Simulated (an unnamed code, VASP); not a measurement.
# SiC ((5,0) SiC nanotube): VASP beside the unnamed code, part 2 of 2

Wanted: the spread between two codes on one cell, functional and k mesh. Of the first pair: The structure shown is the start of the unnamed-code relaxation below; VASP solves that cell, so the two are compared at the walk's first step.

VASP 6.6.1 and the unnamed code.

So far: The starting structure; the unnamed code: relaxation, PBE.

### Step 3. VASP: single point, PBE, start cell, pair 1

Level of this step: PBE; plane waves and PAW (Si, C) (VASP).

The same cell, functional, mesh and smearing now go to VASP, with its own data sets.

Lines of VASP's logs that name or quote its potential files are left out.

Input file INCAR:

```
SYSTEM = SiC
PREC = Accurate
ENCUT = 520
EDIFF = 1E-06
NELM = 120
ISMEAR = -1
SIGMA = 0.05
LREAL = .FALSE.
ALGO = Normal
GGA = PE
NBANDS = 60
LORBIT = 11
LWAVE = .FALSE.
LCHARG = .FALSE.
ISIF = 2
LASPH = .TRUE.
GGA_COMPAT = .FALSE.
EFERMI = MIDGAP
KPAR = 4
```

Input file POSCAR:

```
SiC
1.0
   11.7340000000      0.0000000000      0.0000000000
    0.0000000000     11.4930000000      0.0000000000
    0.0000000000      0.0000000000      5.3700000000
Si C
10 10
Direct
    0.3299124766      0.6261795876      1.0000000000
    0.3299124766      0.3738204124      1.0000000000
    0.5649908812      0.7041628818      1.0000000000
    0.5649908812      0.2958371182      1.0000000000
    0.7102773138      0.5000000000      1.0000000000
    0.2897562639      0.5000000000      0.5000000000
    0.4350426964      0.7041628818      0.5000000000
    0.4350426964      0.2958371182      0.5000000000
    0.6701211011      0.6261795876      0.5000000000
    0.6701211011      0.3738204124      0.5000000000
    0.3299124766      0.6261795876      0.3333333333
    0.3299124766      0.3738204124      0.3333333333
    0.5649908812      0.7041628818      0.3333333333
    0.5649908812      0.2958371182      0.3333333333
    0.7102773138      0.5000000000      0.3333333333
    0.2897562639      0.5000000000      0.8333333333
    0.4350426964      0.7041628818      0.8333333333
    0.4350426964      0.2958371182      0.8333333333
    0.6701211011      0.6261795876      0.8333333333
    0.6701211011      0.3738204124      0.8333333333
```

Input file KPOINTS:

```
Automatic mesh
0
Gamma
1 1 15
0 0 0
```

The projector-augmented-wave data sets are Si and C (PBE family, release 64).

Started as:

```
$ mpirun -np 4 vasp_std
```

Numbers of over 12 decimals in the logs are rounded to 6 here.

The program printed:

```text
[banner, memory and clock lines left out]
running    4 mpi-ranks, on    1 nodes
 distrk:  each k-point on    1 cores,    4 groups
 distr:  one band on    1 cores,    1 groups

 POSCAR found type information on POSCAR SiC
 POSCAR found :  2 types and      20 ions
|                                                                             |
|               ----> ADVICE to this user running VASP <----                  |
|                                                                             |
|     You have a (more or less) 'large supercell' and for larger cells it     |
|     might be more efficient to use real-space projection operators.         |
|     Therefore, try LREAL= Auto in the INCAR file.                           |
|     Mind: For very accurate calculation, you might also keep the            |
|     reciprocal projection scheme (i.e. LREAL=.FALSE.).                      |
|                                                                             |

 LDA part: xc-table for (Slater+PW92), standard interpolation
 POSCAR, INCAR and KPOINTS ok, starting setup
 FFT: planning ... GRIDC
 FFT: planning ... GRID_SOFT
 FFT: planning ... GRID
 WAVECAR not read
 entering main loop
       N       E                     dE             d eps       ncg     rms          rms(c)
DAV:   1     0.498980607433E+03    0.49898E+03   -0.29029E+04   960   0.103E+03
DAV:   2    -0.700461990537E+02   -0.56903E+03   -0.53561E+03  1344   0.216E+02
DAV:   3    -0.160483338866E+03   -0.90437E+02   -0.88799E+02  1240   0.832E+01
DAV:   4    -0.165333328895E+03   -0.48500E+01   -0.48343E+01  1240   0.231E+01
DAV:   5    -0.165509721603E+03   -0.17639E+00   -0.17625E+00  1336   0.392E+00    0.318E+01
DAV:   6    -0.135443362092E+03    0.30066E+02   -0.85356E+01  1060   0.261E+01    0.132E+01
DAV:   7    -0.134748070009E+03    0.69529E+00   -0.59623E+00  1288   0.715E+00    0.622E+00
DAV:   8    -0.134313854903E+03    0.43422E+00   -0.79027E-01  1288   0.269E+00    0.227E+00
DAV:   9    -0.134170296070E+03    0.14356E+00   -0.22222E-01  1224   0.142E+00    0.552E-01
DAV:  10    -0.134165536253E+03    0.47598E-02   -0.20254E-02  1156   0.494E-01    0.314E-01
DAV:  11    -0.134156030727E+03    0.95055E-02   -0.28659E-02  1152   0.435E-01    0.190E-01
DAV:  12    -0.134159199124E+03   -0.31684E-02   -0.57567E-03  1108   0.228E-01    0.118E-01
DAV:  13    -0.134163828235E+03   -0.46291E-02   -0.37360E-03  1084   0.173E-01    0.706E-02
DAV:  14    -0.134168389571E+03   -0.45613E-02   -0.98209E-04  1092   0.105E-01    0.514E-02
DAV:  15    -0.134169706722E+03   -0.13172E-02   -0.10498E-04  1152   0.370E-02    0.312E-02
DAV:  16    -0.134170677006E+03   -0.97028E-03   -0.11606E-04  1052   0.300E-02    0.119E-02
DAV:  17    -0.134170770166E+03   -0.93160E-04   -0.24729E-05  1096   0.139E-02    0.530E-03
DAV:  18    -0.134170765375E+03    0.47907E-05   -0.34554E-06  1080   0.571E-03    0.188E-03
DAV:  19    -0.134170769627E+03   -0.42514E-05   -0.67134E-07   828   0.251E-03    0.795E-04
DAV:  20    -0.134170770766E+03   -0.11391E-05   -0.13436E-07   776   0.106E-03    0.362E-04
DAV:  21    -0.134170771550E+03   -0.78443E-06   -0.77708E-08   740   0.690E-04
   1 F= -.13417077E+03 E0= -.13414987E+03  d E =-.418003E-01
```

From OUTCAR (step 3):

```text
ion  position               nearest neighbor table
   1  0.330  0.626  0.000-  17 1.77  16 1.77  11 1.79   3 2.90   2 2.90   7 3.09   7 3.09   6 3.09
                             6 3.09
   2  0.330  0.374  0.000-  18 1.77  16 1.77  12 1.79   4 2.90   1 2.90   8 3.09   8 3.09   6 3.09
                             6 3.09
   3  0.565  0.704  0.000-  19 1.77  17 1.77  13 1.79   1 2.90   5 2.90   9 3.09   9 3.09   7 3.09
                             7 3.09
   4  0.565  0.296  0.000-  20 1.77  18 1.77  14 1.79   2 2.90   5 2.90  10 3.09  10 3.09   8 3.09
                             8 3.09
   5  0.710  0.500  0.000-  19 1.77  20 1.77  15 1.79   4 2.90   3 2.90  10 3.09   9 3.09   9 3.09
                            10 3.09
   6  0.290  0.500  0.500-  11 1.77  12 1.77  16 1.79   8 2.90   7 2.90   2 3.09   1 3.09   1 3.09
                             2 3.09
   7  0.435  0.704  0.500-  11 1.77  13 1.77  17 1.79   9 2.90   6 2.90   1 3.09   1 3.09   3 3.09
                             3 3.09
   8  0.435  0.296  0.500-  12 1.77  14 1.77  18 1.79  10 2.90   6 2.90   2 3.09   2 3.09   4 3.09
                             4 3.09
   9  0.670  0.626  0.500-  13 1.77  15 1.77  19 1.79   7 2.90  10 2.90   3 3.09   3 3.09   5 3.09
                             5 3.09
  10  0.670  0.374  0.500-  14 1.77  15 1.77  20 1.79   8 2.90   9 2.90   4 3.09   4 3.09   5 3.09
                             5 3.09
  11  0.330  0.626  0.333-   7 1.77   6 1.77   1 1.79
  12  0.330  0.374  0.333-   8 1.77   6 1.77   2 1.79
  13  0.565  0.704  0.333-   9 1.77   7 1.77   3 1.79
  14  0.565  0.296  0.333-  10 1.77   8 1.77   4 1.79
  15  0.710  0.500  0.333-   9 1.77  10 1.77   5 1.79
  16  0.290  0.500  0.833-   1 1.77   2 1.77   6 1.79
  17  0.435  0.704  0.833-   1 1.77   3 1.77   7 1.79
  18  0.435  0.296  0.833-   2 1.77   4 1.77   8 1.79
  19  0.670  0.626  0.833-   3 1.77   5 1.77   9 1.79
  20  0.670  0.374  0.833-   4 1.77   5 1.77  10 1.79

  LATTYP: Found a simple orthorhombic cell.
 ALAT       =     5.3700000000
 B/A-ratio  =     2.1402234637
 C/A-ratio  =     2.1851024209

 Subroutine GETGRP returns: Found  4 space group operations
 (whereof  2 operations were pure point group operations)

The static configuration has the point symmetry C_1h.
 The point group associated with its full space group is C_2v.

 Found      8 irreducible k-points:

   k-points           NKPTS =      8   k-points in BZ     NKDIM =      8   number of bands    NBANDS=     60

   dimension x,y,z NGX =    90 NGY =   90 NGZ =   40
   dimension x,y,z NGXF=   180 NGYF=  180 NGZF=   80

   ENCUT  =  520.0 eV  38.22 Ry    6.18 a.u.  21.82 21.37  9.98*2*pi/ulx,y,z

   NELECT =      80.0000    total number of electrons

 k-points in reciprocal lattice and weights: Automatic mesh
   0.00000000  0.00000000  0.00000000       0.067
   0.00000000  0.00000000  0.06666667       0.133
   0.00000000  0.00000000  0.13333333       0.133
   0.00000000  0.00000000  0.20000000       0.133
   0.00000000  0.00000000  0.26666667       0.133
   0.00000000  0.00000000  0.33333333       0.133
   0.00000000  0.00000000  0.40000000       0.133
   0.00000000  0.00000000  0.46666667       0.133

 average (electrostatic) potential at core
       1 -90.0464       2 -90.0464       3 -90.0458       4 -90.0458       5 -90.0493
       6 -90.0493       7 -90.0458       8 -90.0458       9 -90.0464      10 -90.0464
      11 -54.4029      12 -54.4029      13 -54.4032      14 -54.4032      15 -54.4058
      16 -54.4058      17 -54.4032      18 -54.4032      19 -54.4029      20 -54.4029

 E-fermi :  -0.7876

 k-point     1 :       0.0000    0.0000    0.0000
  band No.  band energies     occupation
    ...
     37      -1.6478      2.00000
     38      -1.6452      2.00000
     39      -0.8485      1.54334
     40      -0.8426      1.50060
     41      -0.8270      1.37521
     42       0.6025      0.00000
     43       0.6264      0.00000
     44       1.2143      0.00000
     45       1.5265      0.00000
     46       1.5504      0.00000
    ...

 k-point     2 :       0.0000    0.0000    0.0667
  band No.  band energies     occupation
    ...
     37      -1.7177      2.00000
     38      -1.7151      2.00000
     39      -0.8673      1.66224
     40      -0.8622      1.63284
     41      -0.7615      0.74465
     42       0.6638      0.00000
     43       0.6884      0.00000
     44       1.2448      0.00000
     45       1.5202      0.00000
     46       1.5447      0.00000
    ...

 k-point     3 :       0.0000    0.0000    0.1333
  band No.  band energies     occupation
    ...
     36      -2.2639      2.00000
     37      -1.9035      2.00000
     38      -1.9007      2.00000
     39      -0.9263      1.88256
     40      -0.9207      1.86961
     41      -0.5920      0.03928
     42       0.8247      0.00000
     43       0.8513      0.00000
     44       1.3208      0.00000
     45       1.5071      0.00000
    ...

  Total       14.2739827     14.3001177      0.7565659      0.0000000      0.0000000      0.0000000
  in kB       31.5792617     31.6370820      1.6737999      0.0000000      0.0000000      0.0000000
  external PRESSURE =      21.6300479 kB  Pullay stress =       0.0000000 kB

  energy-cutoff  :      520.00
  volume of cell :      724.19
      direct lattice vectors                 reciprocal lattice vectors
    11.734000000  0.000000000  0.000000000     0.085222431  0.000000000  0.000000000
     0.000000000 11.493000000  0.000000000     0.000000000  0.087009484  0.000000000
     0.000000000  0.000000000  5.370000000     0.000000000  0.000000000  0.186219739

 POSITION                                       TOTAL-FORCE (eV/Angst)
 -----------------------------------------------------------------------------------
      3.87119      7.19668      0.00000         0.221591     -0.163549      0.628516
      3.87119      4.29632      0.00000         0.221591      0.163549      0.628516
      6.62960      8.09294      0.00000        -0.077258     -0.255850      0.636859
      6.62960      3.40006      0.00000        -0.077258      0.255850      0.636859
      8.33439      5.74650      0.00000        -0.276804     -0.000000      0.622204
      3.40000      5.74650      2.68500         0.276804     -0.000000      0.622204
      5.10479      8.09294      2.68500         0.077258     -0.255850      0.636859
      5.10479      3.40006      2.68500         0.077258      0.255850      0.636859
      7.86320      7.19668      2.68500        -0.221591     -0.163549      0.628516
      7.86320      4.29632      2.68500        -0.221591      0.163549      0.628516
      3.87119      7.19668      1.79000        -1.166165      0.846408     -0.626887
      3.87119      4.29632      1.79000        -1.166165     -0.846408     -0.626887
      6.62960      8.09294      1.79000         0.452867      1.370764     -0.640291
      6.62960      3.40006      1.79000         0.452867     -1.370764     -0.640291
      8.33439      5.74650      1.79000         1.435812     -0.000000     -0.618600
      3.40000      5.74650      4.47500        -1.435812     -0.000000     -0.618600
      5.10479      8.09294      4.47500        -0.452867      1.370764     -0.640291
      5.10479      3.40006      4.47500        -0.452867     -1.370764     -0.640291
      7.86320      7.19668      4.47500         1.166165      0.846408     -0.626887
      7.86320      4.29632      4.47500         1.166165     -0.846408     -0.626887
 -----------------------------------------------------------------------------------
    total drift:                                0.000001      0.000000      0.000865

  FREE ENERGIE OF THE ION-ELECTRON SYSTEM (eV)
  ---------------------------------------------------
  free  energy   TOTEN  =      -134.1707715502 eV

  energy  without entropy=     -134.1289712972  energy(sigma->0) =     -134.14987142

 total charge
# of ion       s       p       d       tot
------------------------------------------
    1        0.742   0.986   0.000   1.728
    2        0.742   0.986   0.000   1.728
    3        0.742   0.986   0.000   1.728
    4        0.742   0.986   0.000   1.728
    5        0.742   0.985   0.000   1.728
    6        0.742   0.985   0.000   1.728
    7        0.742   0.986   0.000   1.728
    8        0.742   0.986   0.000   1.728
    9        0.742   0.986   0.000   1.728
   10        0.742   0.986   0.000   1.728
   11        0.855   1.697   0.000   2.552
   12        0.855   1.697   0.000   2.552
   13        0.855   1.697   0.000   2.552
   14        0.855   1.697   0.000   2.552
   15        0.855   1.697   0.000   2.552
   16        0.855   1.697   0.000   2.552
   17        0.855   1.697   0.000   2.552
   18        0.855   1.697   0.000   2.552
   19        0.855   1.697   0.000   2.552
   20        0.855   1.697   0.000   2.552
--------------------------------------------------
tot         15.970  26.830   0.000  42.800

[... 3 further parts left out ...]
```

### Step 4. Side by side

Known differences besides the potentials themselves: the cutoff is 420 eV in the unnamed code and 520 eV in VASP. Total energies have different zeros and are not compared.

Forces on 10 of the 20 atoms, those with the largest forces and the largest differences (eV/Å; atoms numbered as in POSCAR):

| atom | unnamed code x, y, z | VASP x, y, z |
| --- | --- | --- |
| Si1 | 0.218, -0.161, 0.624 | 0.222, -0.164, 0.629 |
| Si5 | -0.273, 0.000, 0.617 | -0.277, 0.000, 0.622 |
| Si6 | 0.273, 0.000, 0.617 | 0.277, 0.000, 0.622 |
| C11 | -1.165, 0.845, -0.622 | -1.166, 0.846, -0.627 |
| C13 | 0.452, 1.369, -0.636 | 0.453, 1.371, -0.640 |
| C14 | 0.452, -1.369, -0.636 | 0.453, -1.371, -0.640 |
| C17 | -0.452, 1.369, -0.636 | -0.453, 1.371, -0.640 |
| C18 | -0.452, -1.369, -0.636 | -0.453, -1.371, -0.640 |
| C19 | 1.165, 0.845, -0.622 | 1.166, 0.846, -0.627 |
| C20 | 1.165, -0.845, -0.622 | 1.166, -0.846, -0.627 |

The forces differ by 3.2 meV/Å r.m.s., which is 0.5 % of the r.m.s. force of 0.701 eV/Å (both taken over all components).

### Step 5. The unnamed code: relaxation, PBE

This run makes the geometry at which the two programs are then compared. The cell compared in this pair holds 714.25 Å³, against 724.19 Å³ for the pair before.

The structure compared here is the end of the unnamed-code relaxation.

This is the run of step 2 again, met here at its other cell.

### Step 6. VASP: single point, PBE, cell relaxed in part, pair 2

The same cell, functional, mesh and smearing now go to VASP, with its own data sets.

Edit INCAR of step 3 so:

```diff
@@ -2,3 +2,3 @@
 PREC = Accurate
-ENCUT = 520
+ENCUT = 600
 EDIFF = 1E-06
```

Input file POSCAR:

```
SiC
1.0
   11.7340000000      0.0000000000      0.0000000000
    0.0000000000     11.4930000000      0.0000000000
    0.0000000000      0.0000000000      5.2962794727
Si C
10 10
Direct
    0.3307133855      0.6258415252      0.9988157535
    0.3307133855      0.3741584748      0.9988157535
    0.5647571277      0.7037646624      0.9988263305
    0.5647571277      0.2962353376      0.9988263305
    0.7091877236      0.5000000000      0.9987496266
    0.2908458214      0.5000000000      0.4987496266
    0.4352764173      0.7037646624      0.4988263305
    0.4352764173      0.2962353376      0.4988263305
    0.6693201595      0.6258415252      0.4988157535
    0.6693201595      0.3741584748      0.4988157535
    0.3188226177      0.6345622422      0.3345493368
    0.3188226177      0.3654377578      0.3345493368
    0.5693328224      0.7180677865      0.3344751956
    0.5693328224      0.2819322135      0.3344751956
    0.7236674681      0.5000000000      0.3345838058
    0.2763660769      0.5000000000      0.8345838058
    0.4307007226      0.7180677865      0.8344751956
    0.4307007226      0.2819322135      0.8344751956
    0.6812109273      0.6345622422      0.8345493368
    0.6812109273      0.3654377578      0.8345493368
```

KPOINTS is that of step 3.

Started as:

```
$ mpirun -np 4 vasp_std
```

The program printed:

```text
[banner, memory and clock lines left out]
running    4 mpi-ranks, on    1 nodes
[...]
[... a notice as in an earlier step ...]

 LDA part: xc-table for (Slater+PW92), standard interpolation
 POSCAR, INCAR and KPOINTS ok, starting setup
[...]
entering main loop
       N       E                     dE             d eps       ncg     rms          rms(c)
DAV:   1     0.505476591637E+03    0.50548E+03   -0.31189E+04   960   0.115E+03
DAV:   2    -0.690523905559E+02   -0.57453E+03   -0.53981E+03  1324   0.219E+02
DAV:   3    -0.158637348014E+03   -0.89585E+02   -0.88187E+02  1272   0.830E+01
DAV:   4    -0.163224635916E+03   -0.45873E+01   -0.45690E+01  1272   0.224E+01
[...]
DAV:  19    -0.135361935635E+03   -0.18757E-05   -0.28110E-07   788   0.175E-03    0.961E-04
DAV:  20    -0.135361937269E+03   -0.16338E-05   -0.16650E-07   748   0.111E-03    0.226E-04
DAV:  21    -0.135361937819E+03   -0.55033E-06   -0.52982E-08   784   0.564E-04
   1 F= -.13536194E+03 E0= -.13535427E+03  d E =-.153392E-01
```

From OUTCAR (step 6):

```text
  Total       -0.3521865     -0.3148144     -0.2428717      0.0000000      0.0000000      0.0000000
  in kB       -0.7900106     -0.7061789     -0.5447999      0.0000000      0.0000000      0.0000000
  external PRESSURE =      -0.6803298 kB  Pullay stress =       0.0000000 kB

 POSITION                                       TOTAL-FORCE (eV/Angst)
 -----------------------------------------------------------------------------------
      3.88059      7.19280      5.29001         0.004972     -0.004048      0.003327
      3.88059      4.30020      5.29001         0.004972      0.004048      0.003327
      6.62686      8.08837      5.29006        -0.001520     -0.005120      0.002854
      6.62686      3.40463      5.29006        -0.001520      0.005120      0.002854
      8.32161      5.74650      5.28966        -0.006938      0.000000      0.003604
      3.41278      5.74650      2.64152         0.006938      0.000000      0.003604
      5.10753      8.08837      2.64192         0.001520     -0.005120      0.002854
      5.10753      3.40463      2.64192         0.001520      0.005120      0.002854
      7.85380      7.19280      2.64187        -0.004972     -0.004048      0.003327
      7.85380      4.30020      2.64187        -0.004972      0.004048      0.003327
      3.74106      7.29302      1.77187         0.001399     -0.000643     -0.003352
      3.74106      4.19998      1.77187         0.001399      0.000643     -0.003352
      6.68055      8.25275      1.77147        -0.000799     -0.001628     -0.002879
      6.68055      3.24025      1.77147        -0.000799      0.001628     -0.002879
[...]
-----------------------------------------------------------------------------------
    total drift:                               -0.000000     -0.000000      0.000337

  FREE ENERGIE OF THE ION-ELECTRON SYSTEM (eV)
  ---------------------------------------------------
  free  energy   TOTEN  =      -135.3619378193 eV

  energy  without entropy=     -135.3465986146  energy(sigma->0) =     -135.35426822

[... 1 part as in an earlier step ...]

[... 2 further parts left out ...]
[key lines of the parts left out:]
E-fermi :  -1.0389
```

### Step 7. Side by side

What differs besides the data sets and the points named for the pairs above, as far as they apply: the cutoff is 420 eV in the unnamed code and 600 eV in VASP; the unnamed code's pressure holds a Pulay correction, VASP's none. Total energies have different zeros and are not compared.

Both answers:

| quantity | unnamed code | VASP | difference |
| --- | --- | --- | --- |
| pressure (GPa) | -0.01 | -0.07 | +0.06 |
| gap on the k mesh (eV) | 0.234 | 0.225 | +0.009 |

The largest component of a force difference here is 5 meV/Å. A gap on the mesh is an upper bound, since the band edges may lie between its points.

### Step 8. Outcome

| Item | Value |
| --- | --- |
| r.m.s. force difference (single point, PBE, start cell, pair 1) | 0.46 % of the r.m.s. force |
| difference in gap on the k mesh (single point, PBE, cell relaxed in part, pair 2) | 0.0095 eV |

What this shows: The r.m.s. force difference is 0.46 % of the r.m.s. force (single point, PBE, start cell, pair 1), within the 3 % picked in this series as the mark of a large difference. How closely two codes agree says nothing of how well the functional describes the real material.

[Lines on the potential files, build, host, timing and source positions are cut from VASP's logs without a mark.]

[Logs are printed without paths, hosts, clocks, repeated set-up lines and the standing remarks that a program may print on its own settings, such as how far it seeks lower states.]

[Hosts, paths, dates, database ids (printed as entryN), source tags and the programs' standing remarks are cut or masked in the printed files.]

[VASP runs that did not converge can be left out without a line of their own.]
